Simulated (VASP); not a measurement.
Method: LDA (Ceperley-Alder, Perdew-Zunger), VASP's LDA PAW potentials (set 64) (plane waves; VASP).

The input files of a VASP run:

File POSCAR:
```
CsSnI3
6.0253540
  1.0000000663   0.0000000000   0.0000000000
  0.0000000000   1.0000000663   0.0000000000
  0.0000000000   0.0000000000   1.0000000663
Cs Sn I
1 1 3
Direct
  0.0000000000   0.0000000000   0.0000000000
  0.5000000000   0.5000000000   0.5000000000
  0.5000000000   0.0000000000   0.5000000000
  0.0000000000   0.5000000000   0.5000000000
  0.5000000000   0.5000000000   0.0000000000
```

File KPOINTS:
```
Automatic mesh
0
Gamma
 4 4 4
0 0 0
```

INCAR:
```
SYSTEM = CsSnI3
PREC = Accurate
ENCUT = 520
EDIFF = 1E-7
NELM = 100
ALGO = Normal
LREAL = .FALSE.
LASPH = .TRUE.
ISMEAR = 0
SIGMA = 0.05
LMAXMIX = 4
LWAVE = .FALSE.
LCHARG = .FALSE.
ISIF = 2
```

POTCAR, in this order: Cs_sv Sn_d I (LDA.64 set). Program: vasp_std.

Output

**OUTCAR**
```
 ion  position               nearest neighbor table
   1  0.000  0.000  0.000-
   2  0.500  0.500  0.500-   3 3.01   4 3.01   5 3.01   5 3.01   3 3.01   4 3.01
   3  0.500  0.000  0.500-   2 3.01   2 3.01
   4  0.000  0.500  0.500-   2 3.01   2 3.01
   5  0.500  0.500  0.000-   2 3.01   2 3.01
  LATTYP: Found a simple cubic cell.
 ALAT       =     6.0253543993
 Subroutine PRICEL returns:
 Original cell was already a primitive cell.
 Subroutine GETGRP returns: Found 48 space group operations
The static configuration has the point symmetry O_h .
The dynamic configuration has the point symmetry O_h .
 Subroutine INISYM returns: Found 48 space group operations
 Subroutine IBZKPT returns following result:
 Found     10 irreducible k-points:

 Following reciprocal coordinates:
            Coordinates               Weight
  0.000000  0.000000  0.000000      1.000000
  0.250000  0.000000  0.000000      6.000000
  0.500000  0.000000  0.000000      3.000000
  0.250000  0.250000  0.000000     12.000000
  0.500000  0.250000  0.000000     12.000000
  0.500000  0.500000  0.000000      3.000000
  0.250000  0.250000  0.250000      8.000000
  0.500000  0.250000  0.250000     12.000000
  0.500000  0.500000  0.250000      6.000000
  0.500000  0.500000  0.500000      1.000000
   k-points           NKPTS =     10   k-points in BZ     NKDIM =     10   number of bands    NBANDS=     26
   number of dos      NEDOS =    301   number of ions     NIONS =      5
   total plane-waves  NPLWV = 110592
   dimension x,y,z NGX =    48 NGY =   48 NGZ =   48
   dimension x,y,z NGXF=    96 NGYF=   96 NGZF=   96
   ions per type =               1   1   3
   PREC   = accura    normal or accurate (medium, high low for compatibility)
   ISTART =      0    job   : 0-new  1-cont  2-samecut
   ICHARG =      2    charge: 1-file 2-atom 10-const
   ISPIN  =      1    spin polarized calculation?
   LNONCOLLINEAR =      F non collinear calculations
...
```

**OSZICAR**
```
       N       E                     dE             d eps       ncg     rms          rms(c)
DAV:   1     0.363592707103E+03    0.36359E+03   -0.18358E+04   520   0.156E+03
DAV:   2     0.316876486857E+02   -0.33191E+03   -0.32431E+03   600   0.317E+02
DAV:   3    -0.140904089486E+02   -0.45778E+02   -0.45179E+02   622   0.127E+02
DAV:   4    -0.161490975352E+02   -0.20587E+01   -0.20556E+01   640   0.312E+01
DAV:   5    -0.162107743935E+02   -0.61677E-01   -0.61616E-01   816   0.518E+00    0.518E+00
DAV:   6    -0.160336514015E+02    0.17712E+00   -0.31864E-01   694   0.329E+00    0.342E+00
DAV:   7    -0.160078883960E+02    0.25763E-01   -0.23341E-01   694   0.220E+00    0.732E-01
DAV:   8    -0.160048901416E+02    0.29983E-02   -0.36453E-02   622   0.130E+00    0.281E-01
DAV:   9    -0.160048741911E+02    0.15951E-04   -0.15303E-03   708   0.254E-01    0.982E-02
DAV:  10    -0.160048735263E+02    0.66485E-06   -0.32013E-04   692   0.115E-01    0.413E-02
DAV:  11    -0.160048619666E+02    0.11560E-04   -0.94757E-05   700   0.688E-02    0.207E-02
DAV:  12    -0.160048616840E+02    0.28254E-06   -0.98919E-06   644   0.184E-02    0.157E-02
DAV:  13    -0.160048615141E+02    0.16989E-06   -0.56462E-07   676   0.488E-03    0.332E-03
DAV:  14    -0.160048614078E+02    0.10629E-06   -0.40576E-07   534   0.504E-03    0.112E-03
DAV:  15    -0.160048614096E+02   -0.17826E-08   -0.47509E-08   344   0.144E-03
   1 F= -.16004861E+02 E0= -.16004259E+02  d E =-.120519E-02
```

File OUTCAR:
```
------------------------ aborting loop because EDIFF is reached ----------------------------------------
  FORCE on cell =-STRESS in cart. coord.  units (eV):
  Direction    XX          YY          ZZ          XY          YZ          ZX
  --------------------------------------------------------------------------------------
  Total        0.3787588      0.3787588      0.3787588      0.0000000      0.0000000      0.0000000
  in kB        2.7741218      2.7741218      2.7741218      0.0000000      0.0000000      0.0000000
  external PRESSURE =       2.7741218 kB  Pullay stress =       0.0000000 kB
  volume of cell :      218.75
      direct lattice vectors                 reciprocal lattice vectors
     6.025354399  0.000000000  0.000000000     0.165965341  0.000000000  0.000000000
     0.000000000  6.025354399  0.000000000     0.000000000  0.165965341  0.000000000
     0.000000000  0.000000000  6.025354399     0.000000000  0.000000000  0.165965341
 POSITION                                       TOTAL-FORCE (eV/Angst)
 -----------------------------------------------------------------------------------
      0.00000      0.00000      0.00000         0.000000      0.000000      0.000000
      3.01268      3.01268      3.01268         0.000000      0.000000      0.000000
      3.01268      0.00000      3.01268         0.000000      0.000000      0.000000
      0.00000      3.01268      3.01268         0.000000      0.000000      0.000000
      3.01268      3.01268      0.00000         0.000000      0.000000      0.000000
 -----------------------------------------------------------------------------------
    total drift:                                0.000000     -0.000000     -0.000000
  FREE ENERGIE OF THE ION-ELECTRON SYSTEM (eV)
  ---------------------------------------------------
  free  energy   TOTEN  =       -16.0048614096 eV

  energy  without entropy=      -16.0036562242  energy(sigma->0) =      -16.00425882
```
(Selected blocks of OUTCAR.)

The compound is CsSnI3 in the cubic perovskite structure, the ideal cubic form; the compound distorts at low or room temperature. It was relaxed first, which changed the volume by -9 %.
